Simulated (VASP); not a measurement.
VASP runs on SnS$_{2}$ (space group P6_3mc) share one base input (LDA (Ceperley-Alder, Perdew-Zunger), plane waves, VASP's LDA PAW potentials (set 64)) and change the settings named in each case.

**POSCAR**
```
SnS2
1
    3.6758500000     0.0000000000     0.0000000000
   -1.8379250000     3.1833790000     0.0000000000
    0.0000000000     0.0000000000    12.3389500000
Sn S
2 4
Direct
  0.3333330000   0.6666670000   0.6250100000
  0.6666670000   0.3333330000   0.1250100000
  0.6666670000   0.3333330000   0.7434000000
  0.3333330000   0.6666670000   0.2434000000
  0.0000000000   0.0000000000   0.0065900000
  0.0000000000   0.0000000000   0.5065900000
```

### INCAR
```
SYSTEM = SnS2
PREC = Accurate; ENCUT = 300; LREAL = F
LASPH = T
EDIFF = 1E-6; NELM = 100; ALGO = Normal
LMAXMIX = 4
ISMEAR = 0; SIGMA = 0.01
ISIF = 2
LWAVE = F; LCHARG = F
```

File KPOINTS:
```
Automatic mesh
0
Gamma
 5 5 2
```

POTCAR, in this order: Sn_d S (LDA.64 set). Program: vasp_std.

| change | E(σ→0) (eV/atom) | pressure (GPa) |
|---|---|---|
| base run | -5.0007 | -2.48 |
| GGA = PS, POTCAR Sn_d S (PBE.64 set) | -4.7467 | -0.86 |
| GGA_COMPAT = .FALSE., LNONCOLLINEAR = .TRUE., LSORBIT = .TRUE., MAGMOM = 0.0 0.0 0.0 0.0 0.0 0.0 0.0 0.0 0.0 0.0 0.0 0.0 0.0 0.0 0.0 0.0 0.0 0.0, program vasp_ncl | -5.0165 | (withheld) |
| KPOINTS 7×7×2 Γ-centred mesh | -5.0071 | -2.56 |

Problem. Some entries are withheld; supply them.

Solution. 
- GGA_COMPAT = .FALSE., LNONCOLLINEAR = .TRUE., LSORBIT = .TRUE., MAGMOM = 0.0 0.0 0.0 0.0 0.0 0.0 0.0 0.0 0.0 0.0 0.0 0.0 0.0 0.0 0.0 0.0 0.0 0.0, program vasp_ncl, pressure (GPa): -2.53

Energies of different potentials or functionals have different zeros.  Unless said otherwise, spin-orbit coupling is left out, though it shifts the bands of the heavy elements here. At 300 eV the pressure can carry a Pulay error.

Left out are runs that ran out of time, are held back, or changed the cell or the kind of run, fixed moments of cells without a moment, rows past the twelfth, gaps on odd meshes, pressures of charged cells and columns that move by less than the noise.

The structure comes from a computed database's SnS2 entry (P6_3mc); how it stands against other phases isn't given here. The cell was not relaxed at this level.
